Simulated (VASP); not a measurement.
VASP ran on this input.

File POSCAR:
```
CsF
1
    0.0000000000     3.0586198974     2.9668613005
    2.9668613005     0.0000000000     2.9668613005
    2.9668613005     3.0586198974     0.0000000000
Cs F
1 1
Direct
  0.0000000000   1.0000000000   0.0000000000
  0.5000000000   0.5000000000   0.5000000000
```

**INCAR**
```
ALGO=Normal
EDIFF=1E-7
EDIFFG=-0.01
ENCUT=600
GGA=PE
IBRION=2
ISIF=2
ISMEAR=0
LASPH=.TRUE.
LCHARG=.FALSE.
LMAXMIX=4
LREAL=.FALSE.
LWAVE=.FALSE.
NELM=100
NSW=30
PREC=Accurate
SIGMA=0.05
SYSTEM=CsF
```

KPOINTS:
```
Automatic mesh
0
Gamma
8 8 8
0 0 0
```

POTCAR, in this order: Cs_sv F (PBE.64 set). Program: vasp_std.

Question: Write an equivalent input for the unnamed code.

Answer: One equivalent input (not run):
Unnamed-code input:
```yaml
crystal:
  lattice:
    - [0.0000000, 3.0586199, 2.9668613]
    - [2.9668613, 0.0000000, 2.9668613]
    - [2.9668613, 3.0586199, 0.0000000]
  atoms:
    - { symbol: Cs, position: [0.0000000, 1.0000000, 0.0000000] }
    - { symbol: F, position: [0.5000000, 0.5000000, 0.5000000] }
kpoints:
  mp_grid: { grid: [8, 8, 8] }
hamiltonian:
  xc: pbe
  pseudopotentials: { kind: paw }
scf:
  occupations: { method: gaussian, width: 0.05 }
  max_iter: 100
relax:
  max_steps: 30
  f_tol: 0.01
output: { forces: true, stress: true, eigenvalues: true }
```
The two are equivalent in intent, not identical: each code has its own PAW files, so the cut-off isn't converted (ENCUT is set for VASP's; basis.ecutwfc is left out, and the unnamed code then takes the one that its files recommend); the unnamed code stops its SCF on the density residual and VASP on the energy change (EDIFF).

The compound is CsF in the rock salt structure. This cell was strained or had an atom moved on purpose.
